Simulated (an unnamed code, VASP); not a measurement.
## ZrSe2: VASP beside the unnamed code

Aim: how closely do two programs agree when they are given the same cell, functional and k mesh? The structure shown is the end of the unnamed-code relaxation below.

Program: the unnamed code. Level of theory: plane waves, with VASP 6.6.1 beside it; PBE with D3(BJ). Results are calculated unless marked as measured.

### Step 1. Starting point

The structure is trigonal, space group P-3m1 (No. 164). The conventional cell has a = 3.680 Å, b = 3.680 Å, c = 6.070 Å, α = 90.00°, β = 90.00°, γ = 120.00°. Se has 3 Zr at 2.67 Å nearest. Nearest to Zr lie 6 Se at 2.67 Å. Farther neighbours and most contacts between anions are not listed.

As a file:

```cif
data_structure
_symmetry_space_group_name_H-M 'P-3m1'
_symmetry_Int_Tables_number 164
_cell_length_a 3.6800
_cell_length_b 3.6800
_cell_length_c 6.0698
_cell_angle_alpha 90.000
_cell_angle_beta 90.000
_cell_angle_gamma 120.000
_cell_volume 71.19
loop_
_atom_site_label
_atom_site_type_symbol
_atom_site_symmetry_multiplicity
_atom_site_Wyckoff_symbol
_atom_site_fract_x
_atom_site_fract_y
_atom_site_fract_z
_atom_site_occupancy
Se1 Se 2 d 0.33333 0.66667 0.73273 1
Zr1 Zr 1 a 0.00000 0.00000 0.00000 1
```

### Step 2. The unnamed code: relaxation, PBE with D3(BJ)

The unnamed code runs on its default PAW (the set named soft_2) files.

This run makes the geometry at which the two programs are then compared.

The input, input.yaml:

```yaml
crystal:
  lattice:
    - [3.68, 0.0, 0.0]
    - [-1.84, 3.1869734859, 0.0]
    - [0.0, 0.0, 6.14]
  atoms:
    - { symbol: Se, position: [0.3333333333, 0.6666666667, 0.0] }
    - { symbol: Zr, position: [0.0, 0.0, 0.2573289902] }
    - { symbol: Se, position: [0.6666666667, 0.3333333333, 0.5146579805] }
kpoints:
  mp_grid: { grid: [8, 8, 4] }
scf:
  occupations: { method: fixed }
  max_iter: 120
hamiltonian:
  xc: pbe
  dispersion: d3bj
output: {}
relax:
  f_tol: 0.01
  max_steps: 40
  cell: { fix: [a, b, angles] }
```

On the command line:

```sh
$ dft run input.yaml --threads 4 --pin off --max-ram 10240MiB --backend cpu --events-out ev --progress --plain --runs-dir out
```

Numbers of over 12 decimals in the logs are rounded to 6 here.

Output:

```text
Engine: dft, x86_64-unknown-linux-gnu
Pseudopotentials: kind: paw
Pseudopotential: Se, paw, valence charge 16, recommended cutoff 420 eV (normal), Se.paw
Pseudopotential: Zr, paw, valence charge 12, recommended cutoff 420 eV (normal), Zr.paw
Functional definition: PBE
  parameter kappa = 0.804
  parameter beta = 0.066725
  exchange = pbe_x(kappa = kappa, mu = beta*pi^2/3)
  correlation = pbe_c(beta = beta)
Crystal: 3 atoms, lattice volume = 72.010 Å³
Basis set: ecut = 420 eV, 1401 PW (Γ), exchange–correlation on 50×50×90 points (8 copies of the dense FFT grid, shifted against one another)
Bands: 27, of which v1, the nominal top of the filled ones, is band 22 counted from 1 (21 counted from 0)
Symmetry: 12 space group operations
Space group: P-3m1 (ITA 164), of the structure as read, at distance tolerance 4.2e-5 Å
k-points: 35 of 256
Non-local potential: Se, projectors of the file, l = 0: 2, l = 1: 2, l = 2: 3, l = 3: 1
Non-local potential: Zr, projectors of the file, l = 0: 3, l = 1: 2, l = 2: 2, l = 3: 2
PAW form: soft (Blöchl's): semilocal exchange-correlation on the pseudo side does not see the compensation charge
PAW one-centre angular grid: Se, 590 points (default); XC on 64 Gauss nodes
PAW one-centre angular grid: Zr, 590 points (default); XC on 64 Gauss nodes
Initial density: superposition of atomic densities (neutral atoms: chi_scale 0, normalization atom), corrected by the library's trained network
Initial wavefunctions: pseudopotential atomic-orbital guess
Functional: x = pbe(κ = 0.804, μ = 0.219515), c = pbe(β = 0.066725)
SCF iter   1: F=—  HF=-15127.172058 eV  |F-HF|=—  |Δ(HF+E_count)|=         —  Δρ=1.38e-3  dr2=1.95e-3  ethr=1.77e-3  ⟨swp⟩=4.1  Hψ=3433  notcnv=0  defer=55
preconditioner: auto → Resta (q_TF=auto, 2.513 Å⁻¹)  ε∞=5.6  [insulator: Δε(μ)=0.046 eV  Ē_g=8.198 eV  n_scr=22 (ndim 8)  ℏωp=17.5 eV  f_vac=0.042  ε∞_Penn≈5.6]
SCF iter   2: F=—  HF=-15127.171823 eV  |F-HF|=—  |Δ(HF+E_count)|=   2.35e-4  Δρ=7.00e-4  dr2=2.08e-4  ethr=4.42e-6  ⟨swp⟩=2.0  Hψ=2010  notcnv=0  defer=105
SCF iter   3: F=—  HF=-15127.171971 eV  |F-HF|=—  |Δ(HF+E_count)|=   1.48e-4  Δρ=3.09e-4  dr2=5.16e-5  ethr=4.72e-7  ⟨swp⟩=2.8  Hψ=1618  notcnv=0  defer=41
automatic band count: iteration 3 solves 26 bands in place of 27: the levels show a gap, and the empty bands left out lie too high to hold charge; the band table lists the bands solved (type scf.n_extra_bands for more)
SCF iter   4: F=—  HF=-15127.172013 eV  |F-HF|=—  |Δ(HF+E_count)|=   4.18e-5  Δρ=6.97e-5  dr2=3.51e-6  ethr=1.17e-7  ⟨swp⟩=2.0  Hψ=1190  notcnv=0  defer=6
SCF iter   5: F=—  HF=-15127.172015 eV  |F-HF|=—  |Δ(HF+E_count)|=   2.38e-6  Δρ=2.17e-5  dr2=3.69e-7  ethr=7.98e-9  ⟨swp⟩=2.0  Hψ=1640  notcnv=0  defer=10
SCF iter   6: F=-15127.172015 eV  HF=-15127.172015 eV  |F-HF|=4.28e-8  |Δ(HF+E_count)|=   2.49e-7  Δρ=6.77e-6  dr2=2.63e-8  ethr=2.27e-10  ⟨swp⟩=4.5  Hψ=3399  notcnv=0
SCF 1 converged in 6 iterations: F = -15127.172015 eV  dr2 = 2.63e-8
  greatest PAW one-centre occupation: 1.000 electrons in one spin orbital (limit 2), on the Se atom at site 2 (counted from 0), in its partial waves of l = 2
relax step   1: F+E_penalty+E_count = -15127.17201523 eV  Δ(F+E_penalty+E_count) = +0.000e0 eV  max|allowed force component| = 5.274e-1 eV/Å  Δτ_max = 0.0000 Å  P = +3.571 GPa  Ω = 72.010 Å³  fix = [a, b, alpha, beta, gamma]  reactions: a +4.032, b +4.032 GPa  (6 SCF iters, dr2 threshold 1.00e-7 eV, accepted)
[...]
relax step   3: F+E_penalty+E_count = -15127.19715498 eV  Δ(F+E_penalty+E_count) = -2.514e-2 eV  max|allowed force component| = 2.522e-2 eV/Å  Δτ_max = 0.0603 Å  P = +1.354 GPa  Ω = 71.335 Å³  energy of the carried Pulay correction = +7.865e-5 eV  fix = [a, b, alpha, beta, gamma]  reactions: a +2.162, b +2.162 GPa  (10 SCF iters, accepted)
[...]
relax step   4: F+E_penalty+E_count = -15127.19727935 eV  Δ(F+E_penalty+E_count) = -1.244e-4 eV  max|allowed force component| = 1.189e-3 eV/Å  Δτ_max = 0.0007 Å  P = +1.509 GPa  Ω = 71.187 Å³  energy of the carried Pulay correction = +9.608e-5 eV  fix = [a, b, alpha, beta, gamma]  reactions: a +2.267, b +2.267 GPa  (5 SCF iters, dr2 threshold 1.73e-7 eV, accepted)
[...]
relax step   5: F+E_penalty+E_count = -15127.19719382 eV  Δ(F+E_penalty+E_count) = +8.553e-5 eV  max|allowed force component| = 1.070e-3 eV/Å  Δτ_max = 0.0000 Å  P = +1.508 GPa  Ω = 71.187 Å³  fix = [a, b, alpha, beta, gamma]  reactions: a +2.266, b +2.266 GPa  stress off target by 8.98e-3 GPa on what of the cell is left free  SCF on the basis re-selected at this cell (its energy is not comparable with the rows above)  (6 SCF iters)
basis re-selected at this cell: Δ(F+E_penalty+E_count) = +8.553e-5 eV, ΔP = -0.001 GPa vs the last step (what re-selecting the basis moved, of the pressure what is left beyond the Pulay correction that the steps carried, after the strain that the cell walked since its last selection, with what the two solves' SCF thresholds leave and, on support functions, any second-order correction that the steps lacked; it is no m [...]
SCF converged after 6 iterations
Free energy (F): -15127.197194 eV
Harris-Foulkes:  -15127.197194 eV  (|F-HF|=1.46e-11)
Internal energy: -15127.197194 eV  (E = F + TS)
E sigma→0 (E₀):  -15127.197194 eV
Fermi energy:    10.111347 eV
--- Per-component energies (eV) ---
  E_band       = -845.787586
  E_kinetic    = 572.471710
  E_local      = -5516.521760  (includes V_loc(G=0)·N_el)
  E_nonlocal   = -1113.911701
  E_hartree    = 2621.237346
  E_xc         = -372.127526
  E_vxc        = -389.946614  (∫ρ·V_xc dr)
  E_paw        = -6775.327303  (= ΣΔE_a)
  E_vpaw       = 359.647290  (= ΣTr[D̂ρ^β])
  E_aug_tail   = -0.001154  (compensation charges beyond the density's cutoff)
  E_ewald      = -4541.768244
  E_disp       = -1.248562  (pairwise vdW)
  E_smearing   = -0.000000  (= −TS)
  E_closure    = 0.000000  (closes the sum)
  Σ components = -15127.197194   (vs F -15127.197194, Δ=0.00e0)
--- Forces (eV/Å), atoms counted from 1 ---
  atom   1  Se     0.00000000    -0.00000000     0.00107009
  atom   2  Zr    -0.00000000    -0.00000000     0.00000000
  atom   3  Se    -0.00000000     0.00000000    -0.00107009
  max |Σ_I F_I| component: 6.59e-31 eV/Å
--- Stress (GPa, compression-positive) ---
        2.266159       0.000000       0.000000
        0.000000       2.266159       0.000000
        0.000000       0.000000      -0.008979
  P = ⅓ Tr σ = 1.5078 GPa (15.078 kbar)
--- Band table (eV; the first three rows and the last of 35) ---
  k-point 0: bands = [... 18 lower, 7.4521, 10.0609, 10.1113, 10.1113, 11.1126, 11.1126, 11.2110, 14.1004, ... 1 higher]
  k-point 1: bands = [... 18 lower, 7.4911, 8.7715, 9.9696, 9.9696, 11.0933, 11.0933, 11.6950, 14.3775, ... 1 higher]
  k-point 2: bands = [... 18 lower, 7.5329, 7.5329, 9.8346, 9.8346, 11.0734, 11.0734, 11.8522, 14.6713, ... 1 higher]
  k-point 34: bands = [... 18 lower, 6.9328, 7.1935, 7.7118, 8.1047, 11.4145, 12.3268, 12.4669, 14.6236, ... 1 higher]
--- Relaxed structure (4 steps of the walk, 3 accepted, 1 SCFs on fresh bases) ---
  F+E_penalty+E_count = -15127.19719382 eV   max|allowed force component| = 1.070e-3 eV/Å   (the final SCF, on the basis selected at the relaxed cell)
  cell:  # Å, volume = 71.1868 Å³
    - [3.680000, 0, 0]
    - [-1.840000, 3.186973, 0]
    - [0, 0, 6.069779]
  atoms:
    - { symbol: Se, position: [0.333333, 0.666667, -0.00994491] }
    - { symbol: Zr, position: [0, 0, 0.257329] }
    - { symbol: Se, position: [0.666667, 0.333333, 0.524603] }
```

It took 3.8 s on 4 threads of Intel Xeon Platinum 8488C (Sapphire Rapids), shared host; peak memory 0.5 GiB.

Reading the cycles: dr2 is the Hartree energy of the density residual (eV), the measure of convergence; HF is the Harris–Foulkes estimate of the energy, which meets the free energy F at convergence.

### Step 3. VASP: single point, PBE with D3(BJ)

The same cell, functional and mesh now go to VASP, with its own data sets.

Lines of VASP's logs that name or quote its potential files are left out.

The input, INCAR:

```
SYSTEM = ZrSe2
PREC = Accurate
ENCUT = 500
EDIFF = 1E-06
NELM = 120
ISMEAR = 0
SIGMA = 0.01
LREAL = .FALSE.
ALGO = Normal
GGA = PE
IVDW = 12
NBANDS = 18
LASPH = .TRUE.
LORBIT = 11
LWAVE = .FALSE.
LCHARG = .FALSE.
ISIF = 2
GGA_COMPAT = .FALSE.
```

The input, POSCAR:

```
ZrSe2
1.0
    3.6800000000      0.0000000000      0.0000000000
   -1.8400000000      3.1869734859      0.0000000000
    0.0000000000      0.0000000000      6.0697794652
Se Zr
2 1
Direct
    0.3333333333      0.6666666667      0.9900550861
    0.6666666667      0.3333333333      0.5246028944
    0.0000000000      0.0000000000      0.2573289902
```

The input, KPOINTS:

```
Automatic mesh
0
Gamma
8 8 4
0 0 0
```

Potentials, in the order of the species: Se and Zr_sv (PBE family, release 64).

On the command line:

```sh
$ mpirun -np 1 vasp_std
```

Output:

```text
[banner, memory and clock lines left out]
running    1 mpi-ranks, on    1 nodes
 distrk:  each k-point on    1 cores,    1 groups
 distr:  one band on    1 cores,    1 groups

 POSCAR found type information on POSCAR SeZr
 POSCAR found :  2 types and       3 ions
 LDA part: xc-table for (Slater+PW92), standard interpolation
 POSCAR, INCAR and KPOINTS ok, starting setup
 FFT: planning ... GRIDC
 FFT: planning ... GRID_SOFT
 FFT: planning ... GRID
 WAVECAR not read
 entering main loop
       N       E                     dE             d eps       ncg     rms          rms(c)
DAV:   1     0.162780552130E+03    0.16278E+03   -0.11844E+04  1260   0.119E+03
DAV:   2    -0.989947480726E+01   -0.17268E+03   -0.16984E+03  1640   0.291E+02
DAV:   3    -0.206453531797E+02   -0.10746E+02   -0.10706E+02  2124   0.610E+01
DAV:   4    -0.208857647990E+02   -0.24041E+00   -0.24012E+00  1716   0.866E+00
DAV:   5    -0.208932567868E+02   -0.74920E-02   -0.74910E-02  1906   0.113E+00    0.139E+01
DAV:   6    -0.195512711490E+02    0.13420E+01   -0.52482E+00  1486   0.124E+01    0.575E+00
DAV:   7    -0.194786075696E+02    0.72664E-01   -0.49463E-01  1420   0.382E+00    0.287E+00
DAV:   8    -0.194759632962E+02    0.26443E-02   -0.10807E-01  1668   0.198E+00    0.543E-01
DAV:   9    -0.194764537482E+02   -0.49045E-03   -0.14154E-02  1444   0.849E-01    0.241E-01
DAV:  10    -0.194766800998E+02   -0.22635E-03   -0.13366E-03  1876   0.266E-01    0.985E-02
DAV:  11    -0.194766442107E+02    0.35889E-04   -0.10931E-04  1502   0.635E-02    0.256E-02
DAV:  12    -0.194766574286E+02   -0.13218E-04   -0.24128E-05  1530   0.354E-02    0.729E-03
DAV:  13    -0.194766573586E+02    0.69952E-07   -0.13951E-06  1260   0.882E-03
   1 F= -.20724877E+02 E0= -.20724877E+02  d E =-.516625E-06
```

From OUTCAR (step 3):

```text
ion  position               nearest neighbor table
   1  0.333  0.667  0.990-   3 2.67   3 2.67   3 2.67
   2  0.667  0.333  0.525-   3 2.67   3 2.67   3 2.67
   3  0.000  0.000  0.257-   1 2.67   1 2.67   1 2.67   2 2.67   2 2.67   2 2.67

  LATTYP: Found a hexagonal cell.
 ALAT       =     3.6800000000
 C/A-ratio  =     1.6493965938

 Subroutine GETGRP returns: Found 12 space group operations
 (whereof  6 operations were pure point group operations)

The static configuration has the point symmetry C_3v.
 The point group associated with its full space group is D_3d.

 Found     35 irreducible k-points:

   k-points           NKPTS =     35   k-points in BZ     NKDIM =     35   number of bands    NBANDS=     18

   dimension x,y,z NGX =    28 NGY =   28 NGZ =   48
   dimension x,y,z NGXF=    56 NGYF=   56 NGZF=   96

   ENCUT  =  500.0 eV  36.75 Ry    6.06 a.u.   6.71  6.71 11.07*2*pi/ulx,y,z

   NELECT =      24.0000    total number of electrons

 k-points in reciprocal lattice and weights: Automatic mesh
   0.00000000  0.00000000  0.00000000       0.004
   0.12500000 -0.00000000  0.00000000       0.023
   0.25000000 -0.00000000  0.00000000       0.023
   0.37500000 -0.00000000  0.00000000       0.023
   0.50000000 -0.00000000  0.00000000       0.012
   0.12500000  0.12500000  0.00000000       0.023
   0.25000000  0.12500000  0.00000000       0.047
   0.37500000  0.12500000  0.00000000       0.047
   0.25000000  0.25000000  0.00000000       0.023
[...]
0.25000000  0.25000000  0.50000000       0.023
   0.37500000  0.25000000  0.50000000       0.023

 average (electrostatic) potential at core
       1 -52.6488       2 -52.6488       3 -79.1435

 E-fermi :   5.1857

 k-point     1 :       0.0000    0.0000    0.0000
  band No.  band energies     occupation
    ...
      5      -8.4050      2.00000
      6      -6.9754      2.00000
      7      -0.0300      2.00000
      8       2.6002      2.00000
      9       2.6002      2.00000
     10       5.2069      0.00273
     11       5.2548      0.00000
     12       5.2548      0.00000
     13       6.2714      0.00000
     14       6.2714      0.00000
    ...

 k-point     2 :       0.1250   -0.0000    0.0000
  band No.  band energies     occupation
    ...
      8       2.3345      2.00000
      9       2.6745      2.00000
     10       4.0046      2.00000
     11       4.7044      2.00000
     12       5.0527      2.00000
     13       6.1762      0.00000
     14       6.7514      0.00000
     15       6.7977      0.00000
     16       9.0515      0.00000
     17       9.2957      0.00000
    ...

 k-point     3 :       0.2500   -0.0000    0.0000
  band No.  band energies     occupation
    ...
      8       1.8841      2.00000
      9       2.3120      2.00000
     10       2.7902      2.00000
     11       4.0842      2.00000
     12       4.2647      2.00000
     13       5.8293      0.00000
     14       7.3324      0.00000
     15       7.3459      0.00000
     16       9.6383      0.00000
     17       9.6386      0.00000
    ...

 Edisp (eV)   -1.24822

  Total       0.95547     0.95547     0.08983     0.00000     0.00000     0.00000
  in kB      21.50452    21.50452     2.02173     0.00000     0.00000     0.00000
  external pressure =       15.01 kB  Pullay stress =        0.00 kB

  energy-cutoff  :      500.00
  volume of cell :       71.19
      direct lattice vectors                 reciprocal lattice vectors
     3.680000000  0.000000000  0.000000000     0.271739130  0.156888660  0.000000000
    -1.840000000  3.186973486  0.000000000     0.000000000  0.313777320  0.000000000
     0.000000000  0.000000000  6.069779465     0.000000000  0.000000000  0.164750632

 POSITION                                       TOTAL-FORCE (eV/Angst)
 -----------------------------------------------------------------------------------
     -0.00000      2.12465      6.00942        -0.000000      0.000000     -0.051749
      1.84000      1.06232      3.18422         0.000000     -0.000000      0.051749
      0.00000      0.00000      1.56193        -0.000000     -0.000000     -0.000000
 -----------------------------------------------------------------------------------
    total drift:                                0.000000     -0.000000      0.000001

  FREE ENERGIE OF THE ION-ELECTRON SYSTEM (eV)
  ---------------------------------------------------
  free  energy   TOTEN  =       -20.7248774507 eV

  energy  without entropy=      -20.7248769341  energy(sigma->0) =      -20.72487719

 total charge
# of ion       s       p       d       tot
------------------------------------------
    1        1.467   2.398   0.033   3.897
    2        1.467   2.398   0.033   3.897
    3        2.171   6.013   1.510   9.694
--------------------------------------------------
tot          5.104  10.809   1.576  17.489

[... 3 further parts left out ...]
```

The k-mesh is coarse for a metal.

The run ends at a pressure of 1.50 GPa, with forces up to 0.052 eV/Å.

### Step 4. Comparison

Known differences besides the potentials themselves: fixed occupations in the unnamed code, narrow Gaussian smearing in VASP; the data sets hold 44 valence electrons in the unnamed code (on its default PAW (the set named soft_2) files) and 24 in VASP; the cutoff is 420 eV in the unnamed code and 500 eV in VASP; the unnamed code's pressure holds a Pulay correction, VASP's none. Total energies have different zeros and are not compared.

The two programs side by side:

| quantity | unnamed code | VASP | difference |
| --- | --- | --- | --- |
| pressure (GPa) | 1.51 | 1.50 | +0.01 |

Forces (eV/Å; atoms numbered as in POSCAR):

| atom | unnamed code x, y, z | VASP x, y, z |
| --- | --- | --- |
| Se1 | 0.000, 0.000, 0.001 | 0.000, 0.000, -0.052 |
| Se2 | 0.000, 0.000, -0.001 | 0.000, 0.000, 0.052 |
| Zr3 | 0.000, 0.000, 0.000 | 0.000, 0.000, 0.000 |

The forces differ by 25 meV/Å r.m.s., where the r.m.s. force is 0.001 eV/Å in the unnamed code and 0.024 eV/Å in VASP: the atoms lie near their places of rest in the unnamed code, so a percentage would say little (all taken over all components).

### Step 5. What the set-up changes

Further runs change the set-up of one program: the unnamed code's method, potentials or start, or VASP's data sets, cutoff or form of LDA. The table gives the unnamed code less VASP for each quantity, since a change that brings one quantity closer may part another.

| run | r.m.s. force difference (meV/Å) | pressure (GPa) |
| --- | --- | --- |
| as above | 25 | 0.0067 |
| VASP with the data sets Se_sv_GW and Zr_sv and a cutoff of 620 eV | 17 | 1.2 |

### Step 6. Results

```json
{
 "r.m.s. force difference (single point, PBE with D3(BJ))": "25 meV/Å"
}
```

The r.m.s. force difference is 25 meV/Å (single point, PBE with D3(BJ)), beyond the 12 meV/Å picked in this series as the mark of a large difference. The data sets hold unlike numbers of valence electrons (44 in the unnamed code and 24 in VASP), so part of the differences may come from the potentials. Single point, PBE with D3(BJ), VASP with the data sets Se_sv_GW and Zr_sv and a cutoff of 620 eV: r.m.s. force difference goes from 25 to 17 meV/Å; the difference in pressure goes from 0.0067 to 1.2 GPa. How closely two codes agree says nothing of how well the functional describes the real material.

[Lines on the potential files, build, host, timing and source positions are cut from VASP's logs without a mark.]

[Logs are printed without paths, hosts, clocks, repeated set-up lines and the standing remarks that a program may print on its own settings, such as how far it seeks lower states.]

[Hosts, paths, dates, database ids (printed as entryN), source tags and the programs' standing remarks are cut or masked in the printed files.]

[VASP runs that did not converge can be left out without a line of their own.]
